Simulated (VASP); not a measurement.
# Si37PO30 (an interface model) in VASP: single point with PBE

Aim: the single point of Si37PO30 (an interface model) with PBE.

Program: VASP 6.6.1. These are calculated values, not measurements. Logs are shortened: lines on timing, memory, paths and dates and some standing lists are left out, and cuts for length are marked.

### Step 1. Starting point

The cell holds a interface, 68 atoms: a = 7.680 Å, b = 7.680 Å, c = 19.869 Å, α = 101.81°, β = 89.90°, γ = 90.00°.

The cell was built by a generator and needn't be a form met in nature.

### Step 2. Single point, PBE

Input file INCAR:

```
PREC = Accurate
ENCUT = 400
EDIFF = 1E-6
ISMEAR = 0
SIGMA = 0.02
LREAL = F
LASPH = T
NELM = 60
ALGO = Normal
ISIF = 2
LWAVE = F
LCHARG = F
GGA = PE
NBANDS = 206
NELECT = 332
```

Input file KPOINTS:

```
Automatic mesh
0
Gamma
  2 2 1
```

Input file POSCAR:

```
Si37PO30
1.0
    7.6799969400      0.0000352300      0.0068515500
    0.0000352300      7.6795939000     -0.0789777700
    0.0173134200     -3.8655216700     19.4891854700
P Si O
1 37 30
Direct
    0.4824693800      0.7509492700      0.5856434300
    0.3279103400      0.2377303700      0.0250998800
    0.1709329600      0.7659116300      0.0197232600
    0.7291293000      0.2427706800      0.0057920900
    0.7856863000      0.7178535700      0.0081065800
    0.2509378100      0.5132896600      0.9386390900
    0.2465874400      0.0236059800      0.9273508900
    0.7487396100      0.4489364500      0.9321915400
    0.7650480600      0.9534853100      0.9405056400
    0.4984759300      0.4477038600      0.8653605300
    0.5071008600      0.9281282700      0.8694787800
    0.0017974500      0.4352757100      0.8652516800
    0.9954331200      0.9628122600      0.8583371900
    0.5029286600      0.6523039100      0.7915390500
    0.4924134600      0.1528522900      0.8010983400
    0.0050920500      0.6621046600      0.7992778300
    0.9892001300      0.1624827800      0.7852228900
    0.7604855800      0.6277524900      0.7251655300
    0.7288522800      0.1167650800      0.7226381300
    0.2454119600      0.6086149200      0.7247152700
    0.2545963700      0.1212912900      0.7240824600
    0.7465224200      0.8297287800      0.6480352900
    0.7462061500      0.3389420000      0.6591803800
    0.2479007600      0.8311261300      0.6604795200
    0.2520428100      0.3252213800      0.6474985800
    0.0125601000      0.8399046100      0.5864904600
    0.9850316200      0.2504935000      0.5864928300
    0.5138718300      0.3425979000      0.5840237600
    0.0188501800      0.2915567000      0.1225097000
    0.4868627000      0.7996969600      0.1216325200
    0.2476097000      0.5956491500      0.2108289500
    0.7481342100      0.0934448800      0.2077964900
    0.4991337900      0.3903045700      0.2971805800
    0.9979728400      0.8937148400      0.2975111900
    0.7485980600      0.6881079700      0.3853394100
    0.2482435300      0.1892618800      0.3854156600
    0.9993615200      0.4858237500      0.4733142700
    0.4979832900      0.9866406900      0.4729106700
    0.2759761700      0.4331614000      0.0109652900
    0.1282349700      0.9232121200      0.9795560200
    0.0843556000      0.4819673500      0.1692678500
    0.9085816600      0.1639267400      0.1646199200
    0.5880144000      0.9754037200      0.1654290200
    0.4103321900      0.6630906200      0.1680304300
    0.3426235500      0.4646694600      0.2548980900
    0.1541342100      0.7752197800      0.2543496700
    0.8448575400      0.9651497500      0.2526513100
    0.6510236800      0.2706393900      0.2515511100
    0.5965621600      0.5670839100      0.3411227100
    0.4046592900      0.2589216400      0.3416247800
    0.0925126200      0.0722371700      0.3417713100
    0.9021812800      0.7627191300      0.3417125900
    0.8412058900      0.5500745800      0.4283865600
    0.6543419100      0.8714785900      0.4279141600
    0.3385347800      0.0497878000      0.4283642400
    0.1577529800      0.3748262100      0.4280076600
    0.2035168300      0.2035857500      0.0891076300
    0.8830767900      0.3204993900      0.0622113200
    0.6317370500      0.7082239900      0.0653264900
    0.3147122200      0.8438503600      0.0793489100
    0.5365273900      0.2407143200      0.0457807200
    0.9760977400      0.7283683500      0.0498773600
    0.0631764200      0.6732325100      0.5221250300
    0.9357747800      0.3495961000      0.5221137900
    0.9998354000      0.0302031300      0.5580078900
    0.5657627600      0.1748044100      0.5201849300
    0.4320439400      0.8547804400      0.5229086700
    0.4955657800      0.5314481400      0.5549410500
```

Potentials or basis: VASP PAW PBE potentials, release 64 (P, Si, O).

Started as:

```console
cat potpaw_PBE.64/P/POTCAR potpaw_PBE.64/Si/POTCAR potpaw_PBE.64/O/POTCAR > POTCAR
mpirun -np 1 vasp_std > vasp.out
```

OUTCAR:

```text
PREC = Accurate
   ENCUT = 400
   EDIFF = 1E-6
   ISMEAR = 0
   LREAL = F
   LASPH = T
   NELM = 60
   ISIF = 2
   GGA = PE
   NELECT = 332

 ion  position               nearest neighbor table
   1  0.482  0.751  0.586-  67 1.66  68 1.67  24 2.33  22 2.39
   2  0.328  0.238  0.025-  39 1.63  57 1.65  61 1.65   7 2.36  29 3.03   6 3.04   4 3.11
   3  0.171  0.766  0.020-  40 1.61  60 1.64  62 1.66   6 2.34   5 2.99   7 3.02  30 3.14
   4  0.729  0.243  0.006-  58 1.66  61 1.68   9 2.35   8 2.37   2 3.11
   5  0.786  0.718  0.008-  59 1.65  62 1.68   8 2.31   9 2.47   3 2.99
   6  0.251  0.513  0.939-  39 1.69   3 2.34  10 2.38  12 2.41   2 3.04
   7  0.247  0.024  0.927-  40 1.68  11 2.35   2 2.36  13 2.36   3 3.02
   8  0.749  0.449  0.932-   5 2.31  10 2.34  12 2.34   4 2.37
   9  0.765  0.953  0.941-   4 2.35  13 2.42  11 2.42   5 2.47
  10  0.498  0.448  0.865-   8 2.34  14 2.36  15 2.36   6 2.38
  11  0.507  0.928  0.869-   7 2.35  14 2.35  15 2.41   9 2.42
  12  0.002  0.435  0.865-   8 2.34  17 2.36  16 2.38   6 2.41
  13  0.995  0.963  0.858-  17 2.32   7 2.36  16 2.37   9 2.42
[... 53 lines left out ...]
  67  0.432  0.855  0.523-  38 1.64   1 1.66
  68  0.496  0.531  0.555-  28 1.67   1 1.67

  LATTYP: Found a triclinic cell.
 ALAT       =    10.8611601543
 B/A-ratio  =     0.7071067812
 C/A-ratio  =     2.5016667510
 COS(alpha) =     0.0012764544
 COS(beta)  =     0.4946948501
 COS(gamma) =     0.7071067811

  Lattice vectors:

 A1 = (  -7.6800321700,  -7.6796291300,   0.0721262200)
 A2 = (  -7.6799969400,  -0.0000352300,  -0.0068515500)
 A3 = (  -0.0174191100, -19.1732600300, -19.2522521600)

Analysis of symmetry for initial positions (statically):
=====================================================================
 Subroutine PRICEL returns:
 Original cell was already a primitive cell.

 Routine SETGRP: Setting up the symmetry group for a
 triclinic supercell.

 Subroutine GETGRP returns: Found  1 space group operations
 (whereof  1 operations were pure point group operations)
 out of a pool of  2 trial point group operations.

The static configuration has the point symmetry C_1 .

Analysis of symmetry for dynamics (positions and initial velocities):
=====================================================================
 Subroutine PRICEL returns:
 Original cell was already a primitive cell.

 Routine SETGRP: Setting up the symmetry group for a
 triclinic supercell.

 Subroutine GETGRP returns: Found  1 space group operations
 (whereof  1 operations were pure point group operations)
 out of a pool of  2 trial point group operations.

[... 219 lines left out ...]
   POTIM  = 0.5000    time-step for ionic-motion
   TEBEG  =    0.0;   TEEND  =   0.0 temperature during run
   PSTRESS=    0.0 pullay stress
   NELECT =     332.0000    total number of electrons
   NUPDOWN=      -1.0000    fix difference up-down
   EMIN   =  10.00;   EMAX   =-10.00  energy-range for DOS
   EFERMI =   0.00;   METHOD = LEGACY
   ISMEAR =     0;   SIGMA  =   0.02  broadening in eV -4-tet -1-fermi 0-gaus
   EFERMI_NEDOS =   21; number of points for ismear=-14 and -15
   IALGO  =     38    algorithm
   IMIX   =      4    mixing-type and parameters
     AMIX     =   0.40;   BMIX     =  1.00
     AMIX_MAG =   1.60;   BMIX_MAG =  1.00
  volume/ion in A,a.u.               =      16.87       113.84
  Fermi-wavevector in a.u.,A,eV,Ry     =   1.082893  2.046371 15.954972  1.172657
  Thomas-Fermi vector in A             =   2.218946
   LORBIT       =      0    0 simple, 1 ext, 2 COOP (PROOUT), +10 PAW based schemes
   GGA     = PE    functional components
   LHFCALC =     F    Hartree Fock is set to
   AEXX    =    0.0000 exact exchange contribution
   IVDW    =     0    specifies the selected vdW correction
   LEPSILON=     F    determine dielectric tensor
   LRPA    =     F    only Hartree local field effects (RPA)
 non-spin polarized calculation
 Gauss-broadening in eV      SIGMA  =   0.02
  energy-cutoff  :      400.00
  volume of cell :     1147.11
 maximum number of plane-waves:     20859
   NGX = 25   NGY = 25   NGZ = 65

 number of electron     331.9999983 magnetization

 Free energy of the ion-electron system (eV)
  ---------------------------------------------------
  ext. energy  EPLUGINS =         0.00000000
  ---------------------------------------------------
  free energy    TOTEN  =      -473.42129933 eV

  energy without entropy =     -473.42129933  energy(sigma->0) =     -473.42129933

 E-fermi :   3.6071     XC(G=0):  -8.6558

 val. band max:        3.4788267154   @ k =   0.5000   0.0000  -0.0000
 cond. band min:       4.1405629639   @ k =   0.0000   0.0000   0.0000
 fundamental gap:      0.6617362485
 Fermi energy:         3.6071052826

 k-point     1 :       0.0000    0.0000    0.0000
  band No.  band energies     occupation
      1     -18.7187      2.00000
      2     -17.9054      2.00000
      3     -17.6548      2.00000
      4     -17.4185      2.00000
      5     -17.3199      2.00000
      6     -17.1312      2.00000
[... 713 lines left out ...]
    177       6.4803      0.00000
    178       6.4964      0.00000
 [bands above 178 left out]

------------------------ aborting loop because EDIFF is reached ----------------------------------------

  FORCE on cell =-STRESS in cart. coord.  units (eV):
  Direction    XX          YY          ZZ          XY          YZ          ZX
  --------------------------------------------------------------------------------------
  -------------------------------------------------------------------------------------
  Total      -47.0288200    -37.5448736    -30.4460851      0.9007241     -0.6604609     -0.2932597
  in kB      -65.6853903    -52.4391144    -42.5242007      1.2580459     -0.9224691     -0.4095973
  external PRESSURE =     -53.5495685 kB  Pullay stress =       0.0000000 kB

 VOLUME and BASIS-vectors are now :
 -----------------------------------------------------------------------------
  energy-cutoff  :      400.00
  volume of cell :     1147.11
      direct lattice vectors                 reciprocal lattice vectors
     7.679996940  0.000035230  0.006851550     0.130208489 -0.000001791 -0.000116027
     0.000035230  7.679593900 -0.078977770    -0.000023687  0.130481371  0.025879941
     0.017313420 -3.865521670 19.489185470    -0.000045872  0.000528762  0.051415424

 POSITION                                       TOTAL-FORCE (eV/Angst)
 -----------------------------------------------------------------------------------
      3.71553      3.50319     11.35771        -0.172391     -0.214028     -0.961198
      2.51879      1.72866      0.47265        -0.048735     -0.112648      0.488747
      1.31313      5.80566      0.32507         0.051138      0.036683      0.513841
      5.59982      1.84202      0.09871         0.090188      0.008357      0.408941
      6.03423      5.48152      0.10668        -0.044351     -0.007344      0.403676
      1.94347      0.31354     18.25449         0.100058     -0.055714      0.177618
[... 60 lines left out ...]
      3.32718      4.54307     10.12652        -0.078478     -2.005281      1.950860
      3.81557      1.93619     10.77677        -0.222566      2.584993     -0.040039
 -----------------------------------------------------------------------------------
    total drift:                               -0.003245      0.002469     -0.001375

  FREE ENERGIE OF THE ION-ELECTRON SYSTEM (eV)
  ---------------------------------------------------
  free  energy   TOTEN  =      -473.4212993285 eV

  energy  without entropy=     -473.4212993285  energy(sigma->0) =     -473.42129933
```

Run time: 46 min. Hardware: 1 thread of Intel Xeon Platinum 8375C at 2.90GHz (Ice Lake), shared host; peak memory 0.93 GiB.

Results:

```
Free energy            : -473.4213 eV
Largest force          : 2.799 eV/Å
Band gap on the k mesh : 0.66 eV, indirect (least direct gap 0.70 eV)
```

Forces on the atoms (eV/Å):
```
P   -0.172 -0.214 -0.961
Si  -0.049 -0.113  0.489
Si   0.051  0.037  0.514
Si   0.090  0.008  0.409
Si  -0.044 -0.007  0.404
Si   0.100 -0.056  0.178
Si  -0.072 -0.022  0.066
Si  -0.033 -0.028 -0.058
Si  -0.017 -0.002 -0.019
Si   0.015 -0.027 -0.042
Si   0.025 -0.021 -0.001
Si  -0.022  0.006 -0.025
Si  -0.005 -0.036  0.094
Si  -0.012  0.076  0.060
Si   0.019 -0.061  0.035
Si   0.005  0.255 -0.043
Si  -0.005 -0.265 -0.086
Si  -0.214 -0.237  0.017
Si  -0.300  0.170  0.010
Si   0.235 -0.214 -0.035
Si   0.309  0.252 -0.004
Si   0.020 -0.040  0.119
Si   0.054  0.064 -0.108
Si  -0.036 -0.160 -0.037
Si  -0.071  0.042 -0.096
Si  -0.007  0.088 -0.964
Si  -0.038  0.214 -0.206
Si   0.106 -1.075  0.436
Si  -0.036 -0.016  0.517
Si   0.008  0.014  0.547
Si  -0.007  0.005  0.128
Si   0.013  0.013  0.128
Si   0.002 -0.017 -0.306
Si   0.003  0.017 -0.276
Si   0.150 -0.151 -0.711
Si  -0.143  0.122 -0.665
Si  -0.045 -0.190 -0.737
Si   0.527  0.979 -1.627
O   -0.070  0.221 -0.351
O    0.026  0.140 -0.280
O   -0.024 -0.074 -0.155
O    0.053  0.072 -0.164
O   -0.058 -0.088 -0.174
O    0.042  0.072 -0.162
O    0.036 -0.013  0.046
O   -0.025  0.007  0.039
O    0.028 -0.012  0.040
O   -0.037  0.015  0.044
O    0.099  0.123  0.257
O   -0.100 -0.115  0.251
O    0.134  0.082  0.230
O   -0.145 -0.085  0.246
O    0.096 -0.066  0.351
O   -0.401  0.160  0.590
O    0.301 -0.397  0.561
O   -0.082  0.122  0.322
O    0.174 -0.012 -0.340
O   -0.235 -0.004 -0.422
O    0.241 -0.024 -0.443
O   -0.186 -0.036 -0.367
O    0.065 -0.008 -0.249
O   -0.032 -0.024 -0.224
O    0.091  0.306  0.492
O   -0.030 -0.115  0.308
O    0.018 -0.292  0.197
O   -0.081  0.051  0.302
O   -0.078 -2.005  1.951
O   -0.223  2.585 -0.040
```

Caveat: the cell is charged against a uniform background, so pressure and absolute levels hang on convention; the cutoff is under 1.25 times the usual one of these potentials, so pressure, stress and relaxed cells hold a basis-set (Pulay) error.
